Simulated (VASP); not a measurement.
Output of a VASP run:

OSZICAR:
```
       N       E                     dE             d eps       ncg     rms          rms(c)
DAV:   1     0.101175712053E+03    0.10118E+03   -0.10996E+04  5488   0.138E+03
DAV:   2    -0.164519670021E+02   -0.11763E+03   -0.11533E+03  7080   0.279E+02
DAV:   3    -0.217964897632E+02   -0.53445E+01   -0.53044E+01  8104   0.603E+01
DAV:   4    -0.219103318718E+02   -0.11384E+00   -0.11375E+00  7846   0.746E+00
DAV:   5    -0.219118442926E+02   -0.15124E-02   -0.15127E-02  7984   0.785E-01    0.182E+01
DAV:   6    -0.209044859011E+02    0.10074E+01   -0.36088E+00  6850   0.114E+01    0.140E+01
DAV:   7    -0.208483472290E+02    0.56139E-01   -0.29765E-01  8404   0.425E+00    0.605E+00
DAV:   8    -0.208436927045E+02    0.46545E-02   -0.41229E-02  7012   0.166E+00    0.412E-01
DAV:   9    -0.208441886440E+02   -0.49594E-03   -0.42967E-03  8128   0.487E-01    0.157E-01
DAV:  10    -0.208442778268E+02   -0.89183E-04   -0.55106E-04  6474   0.182E-01    0.407E-02
DAV:  11    -0.208443009727E+02   -0.23146E-04   -0.35799E-05  7394   0.531E-02    0.109E-02
DAV:  12    -0.208443061461E+02   -0.51734E-05   -0.58295E-06  7304   0.208E-02    0.978E-03
DAV:  13    -0.208443060649E+02    0.81230E-07   -0.48422E-07  7486   0.602E-03
   1 F= -.20844306E+02 E0= -.20844306E+02  d E =0.000000E+00
```

OUTCAR:
```
------------------------ aborting loop because EDIFF is reached ----------------------------------------
  FORCE on cell =-STRESS in cart. coord.  units (eV):
  Direction    XX          YY          ZZ          XY          YZ          ZX
  --------------------------------------------------------------------------------------
  Total        0.0075137      0.0075137     -0.0329873      0.0000000      0.0000000      0.0000000
  in kB        0.2708687      0.2708687     -1.1891965      0.0000000      0.0000000      0.0000000
  external PRESSURE =      -0.2158197 kB  Pullay stress =       0.0000000 kB
  volume of cell :       44.44
      direct lattice vectors                 reciprocal lattice vectors
    -1.888096519  1.888096519  3.116705300     0.000000000  0.264816970  0.160425819
     1.888096519 -1.888096519  3.116705300     0.264816970  0.000000000  0.160425819
     1.888096519  1.888096519 -3.116705300     0.264816970  0.264816970  0.000000000
  FREE ENERGIE OF THE ION-ELECTRON SYSTEM (eV)
  ---------------------------------------------------
  free  energy   TOTEN  =       -20.8443060649 eV

  energy  without entropy=      -20.8443060649  energy(sigma->0) =      -20.84430606

 total charge

# of ion       s       p       d       tot
------------------------------------------
    1        1.995   5.769   0.298   8.061
    2        1.284   2.475   0.000   3.759
    3        1.284   2.475   0.000   3.759
--------------------------------------------------
tot          4.562  10.719   0.298  15.579

 Electric field gradients after diagonalization (V/A^2)
 (convention: |V_zz| > |V_xx| > |V_yy|)
----------------------------------------------------------------------
 ion       V_xx      V_yy      V_zz     asymmetry (V_yy - V_xx)/ V_zz
----------------------------------------------------------------------
   1      54.703    54.703  -109.406       0.000
   2       7.689     7.689   -15.378       0.000
   3       7.689     7.689   -15.378       0.000
```
(Selected blocks of OUTCAR.)

POSCAR:
```
SrN2
1
   -1.8880965188     1.8880965188     3.1167052997
    1.8880965188    -1.8880965188     3.1167052997
    1.8880965188     1.8880965188    -3.1167052997
Sr N
1 2
Direct
  0.0000000000   0.0000000000   0.0000000000
  0.6001974773   0.6001974773   0.0000000000
  0.3998025227   0.3998025227   0.0000000000
```

Question: Reconstruct the remaining input files.

Answer: One answer among several that fit: the input of the run itself, PBEsol GGA, plane waves, VASP's PBE PAW potentials (set 64).

KPOINTS:
```
Automatic mesh
0
Gamma
13 13 13
0 0 0
```

INCAR:
```
# general
SYSTEM  = SrN2
PREC    = Accurate
ENCUT   = 520
LREAL   = .FALSE.
LASPH   = .TRUE.

# electronic loop
EDIFF   = 1E-7
NELM    = 100
ALGO    = Normal
LMAXMIX = 4

# smearing
ISMEAR  = -5

# functional
GGA     = PS

# ions
ISIF    = 2

# output
LWAVE   = .FALSE.
LCHARG  = .TRUE.
LORBIT  = 11
NEDOS   = 601

# other
LEFG    = .TRUE.
```

POTCAR, in this order: Sr_sv N (PBE.64 set). Program: vasp_std.

For a metal the tetrahedron method with Blöchl corrections gives inexact stress and forces.

The structure comes from a computed database's SrN2 entry (I4/mmm); how it stands against other phases isn't given here. It was relaxed first.
